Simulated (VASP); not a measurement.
VASP input:

**INCAR**
```
SYSTEM = SrSe
PREC = Accurate
ENCUT = 400
EDIFF = 1E-6
NELM = 100
ALGO = Normal
LREAL = .FALSE.
LASPH = .TRUE.
ISMEAR = 0
SIGMA = 0.05
GGA = PE
LMAXMIX = 4
LWAVE = .FALSE.
LCHARG = .FALSE.
ISIF = 2
```

**KPOINTS**
```
Automatic mesh
0
Monkhorst-Pack
6 5 3
0 0 0
```

### POSCAR
```
SrSe
1
    0.0000000000     3.1200000000     3.1200000000
    3.1200000000     0.0000000000     3.1200000000
    3.1200000000     3.1200000000     0.0000000000
Sr Se
1 1
Direct
  0.0000000000   0.0000000000   0.0000000000
  0.5000000000   0.5000000000   0.5000000000
```

POTCAR, in this order: Sr_sv Se (PBE.64 set). Program: vasp_std.

Output

### standard output
```
 POSCAR found type information on POSCAR SrSe
 POSCAR found :  2 types and       2 ions
 Reading from existing POTCAR
 Reading from existing POTCAR
 LDA part: xc-table for (Slater+PW92), standard interpolation

 -----------------------------------------------------------------------------
|                                                                             |
|           W    W    AA    RRRRR   N    N  II  N    N   GGGG   !!!           |
|           W    W   A  A   R    R  NN   N  II  NN   N  G    G  !!!           |
|           W    W  A    A  R    R  N N  N  II  N N  N  G       !!!           |
|           W WW W  AAAAAA  RRRRR   N  N N  II  N  N N  G  GGG   !            |
|           WW  WW  A    A  R   R   N   NN  II  N   NN  G    G                |
|           W    W  A    A  R    R  N    N  II  N    N   GGGG   !!!           |
|                                                                             |
|     Your reciprocal lattice and k-lattice belong to different lattice       |
|     classes:                                                                |
|                                                                             |
|        The reciprocal lattice is body-centered cubic,                       |
|        whereas your k-lattice is triclinic.                                 |
|                                                                             |
|     Results are often still useful ...                                      |
|                                                                             |
 -----------------------------------------------------------------------------

 POSCAR, INCAR and KPOINTS ok, starting setup
 WAVECAR not read
 entering main loop
       N       E                     dE             d eps       ncg     rms          rms(c)
DAV:   1     0.650417276405E+02    0.65042E+02   -0.64842E+03  1080   0.973E+02
DAV:   2    -0.548081876518E+01   -0.70523E+02   -0.65560E+02  1368   0.192E+02
DAV:   3    -0.933013185395E+01   -0.38493E+01   -0.38266E+01  1472   0.425E+01
DAV:   4    -0.948810833158E+01   -0.15798E+00   -0.15783E+00  1620   0.779E+00
DAV:   5    -0.949077350557E+01   -0.26652E-02   -0.26650E-02  1448   0.974E-01    0.158E+01
DAV:   6    -0.925455062172E+01    0.23622E+00   -0.47254E-01  1292   0.365E+00    0.101E+01
DAV:   7    -0.925698228939E+01   -0.24317E-02   -0.33495E-01  1464   0.356E+00    0.190E+00
DAV:   8    -0.925386361591E+01    0.31187E-02   -0.51920E-02  1296   0.119E+00    0.454E-01
DAV:   9    -0.925403531734E+01   -0.17170E-03   -0.16211E-03  1404   0.309E-01    0.170E-01
DAV:  10    -0.925440411312E+01   -0.36880E-03   -0.33909E-04  1248   0.135E-01    0.200E-02
DAV:  11    -0.925442748602E+01   -0.23373E-04   -0.33077E-05  1512   0.369E-02    0.330E-02
DAV:  12    -0.925442967483E+01   -0.21888E-05   -0.48406E-06  1352   0.142E-02    0.886E-03
DAV:  13    -0.925442975398E+01   -0.79154E-07   -0.54783E-07   960   0.494E-03
   1 F= -.92544298E+01 E0= -.92544298E+01  d E =-.886802E-23
```

### OUTCAR
```
------------------------ aborting loop because EDIFF is reached ----------------------------------------
  FORCE on cell =-STRESS in cart. coord.  units (eV):
  Direction    XX          YY          ZZ          XY          YZ          ZX
  --------------------------------------------------------------------------------------
  Total        0.5024162      0.5024162      0.5024162     -0.0000000      0.0000000     -0.0000000
  in kB       13.2519692     13.2519692     13.2519692     -0.0000000      0.0000000     -0.0000000
  external PRESSURE =      13.2519692 kB  Pullay stress =       0.0000000 kB
  volume of cell :       60.74
      direct lattice vectors                 reciprocal lattice vectors
     0.000000000  3.120000000  3.120000000    -0.160256410  0.160256410  0.160256410
     3.120000000  0.000000000  3.120000000     0.160256410 -0.160256410  0.160256410
     3.120000000  3.120000000  0.000000000     0.160256410  0.160256410 -0.160256410
 POSITION                                       TOTAL-FORCE (eV/Angst)
 -----------------------------------------------------------------------------------
      0.00000      0.00000      0.00000         0.000000      0.000000      0.000000
      3.12000      3.12000      3.12000         0.000000      0.000000      0.000000
 -----------------------------------------------------------------------------------
    total drift:                               -0.000000      0.000000      0.000000
  FREE ENERGIE OF THE ION-ELECTRON SYSTEM (eV)
  ---------------------------------------------------
  free  energy   TOTEN  =        -9.2544297540 eV

  energy  without entropy=       -9.2544297540  energy(sigma->0) =       -9.25442975
```
(Selected blocks of OUTCAR.)

Problem. Read the log: what went wrong, and how is it fixed?

Solution. The cause: the mesh has unequal divisions along equivalent axes and breaks the lattice's symmetry. The run ends without an error. Against the sound run, the energy per atom (σ→0) rises by 0.004 eV/atom; the pressure increases by 0.04 GPa; the band gap goes up by 0.21 eV. To mend it, correct KPOINTS.
KPOINTS:
```
Automatic mesh
0
Gamma
6 6 6
0 0 0
```
The mended run (PBE GGA, plane waves, VASP's PBE PAW potentials (set 64)) converges, and its OSZICAR ends with
```
   1 F= -.92625615E+01 E0= -.92625615E+01  d E =-.692061E-22
```

The compound is SrSe in the rock salt structure. The cell was not relaxed at this level.
